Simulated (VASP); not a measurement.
Given:

```
CELL_PARAMETERS angstrom
      0.00000     3.49000     3.49000
      3.49000     0.00000     3.49000
      3.49000     3.49000     0.00000
ATOMIC_POSITIONS crystal
  Sr 0.98997 0.01003 0.02436
  Cl 0.25000 0.25000 0.25000
  Cl 0.75000 0.75000 0.75000
```

All values below come from PBE GGA, VASP's PBE PAW potentials (set 64) (plane waves; VASP). Run with 400 eV cut-off, 4×4×4 Γ-centred mesh, Gaussian smearing of 0.050 eV, potentials Sr_sv Cl.

The ions are relaxed. Predict the relaxed structure.

```
CELL_PARAMETERS angstrom
      0.00000     3.49000     3.49000
      3.49000     0.00000     3.49000
      3.49000     3.49000     0.00000
ATOMIC_POSITIONS crystal
  Sr 0.99680 0.00320 0.00770
  Cl 0.24666 0.25348 0.25825
  Cl 0.74652 0.75334 0.75840
```
Space group Fm-3m (225), at a tolerance of 0.03 Å.

How much energy does the relaxation gain?

The energy (σ→0) changes by -7.7 meV/atom, in 7 ionic steps.

The compound is SrCl2 in the fluorite structure. In the starting cell atoms are displaced from their ideal sites. This run relaxes the ions in a fixed cell. Symmetry was kept, so distortions that lower it aren't found.
